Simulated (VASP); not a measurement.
These are PBEsol GGA, VASP's PBE PAW potentials (set 64) (plane waves; VASP) values and carry that method's errors. For the first row: Numerical set-up: 400 eV cut-off, 8×8×8 Γ-centred mesh, tetrahedra with Blöchl corrections, potentials Ta_pv Si.

```
system                       energy (eV/atom)
---------------------------  ----------------
Ta5Si3 (space group I4/mcm)          -10.6668
Ta (bcc)                             -12.5512
Si (diamond)                          -5.7459
```

The references are the elements' solids at the same level; no temperature or zero-point terms are added.

### Question
What is the formation energy per atom of Ta5Si3?

### Answer
The references average (10×(-12.5512) + 6×(-5.7459))/16 = -9.9992 eV, so the formation energy is -10.6668 − (-9.9992) = -0.668 eV/atom.
